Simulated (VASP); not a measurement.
## TlF (strained zincblende): one PBE single-point calculation in two programs

```
CELL_PARAMETERS angstrom
0.00000 3.02796 3.02796
3.02796 0.00000 3.02796
3.02796 3.02796 0.00000
ATOMIC_POSITIONS crystal
Tl 0.00000 0.00000 0.00000
F 0.25000 0.25000 0.25000
```

Each program uses its own PAW datasets. VASP's cell holds 20 valence electrons and the unnamed code's 20. The unnamed code's stress includes a Pulay correction; VASP's doesn't.

Cutoffs: 520 eV in VASP, 420 eV in the unnamed code. k meshes: 8×8×8 and 8×8×8.

```json
{"": "gap between bands v and c", "VASP": "3.06 eV", "unnamed code": "3.06 eV"}
{"": "least direct gap", "VASP": "3.06 eV", "unnamed code": "3.06 eV"}
{"": "pressure", "VASP": "1.1 GPa", "unnamed code": "1.2 GPa"}
```

Band v is the last that the valence electrons fill when counted band by band, and c is the next. Levels in eV from the top of v, the unnamed code:

```
point    v−1      v     c   c+1
    Γ  -2.12  -2.12  7.62  7.62
    X  -2.58   0.00  3.06  6.76
    K  -2.48  -0.07  3.77  5.13
    L  -2.29  -0.88  3.30  7.45
    W  -2.64   0.00  4.14  5.04
```

VASP:

```tsv
point	v−1	v	c	c+1
Γ	-2.11	-2.11	7.63	7.63
X	-2.57	0.00	3.06	6.76
K	-2.47	-0.07	3.77	5.14
L	-2.28	-0.88	3.31	7.45
W	-2.63	0.00	4.14	5.04
```

The PBE single point behind this (2 atoms in its input) needed 24 s (wall time) on one MPI rank of Intel Xeon Platinum 8488C. The command was `mpirun -np 1 vasp_std`. The host was shared with other jobs.
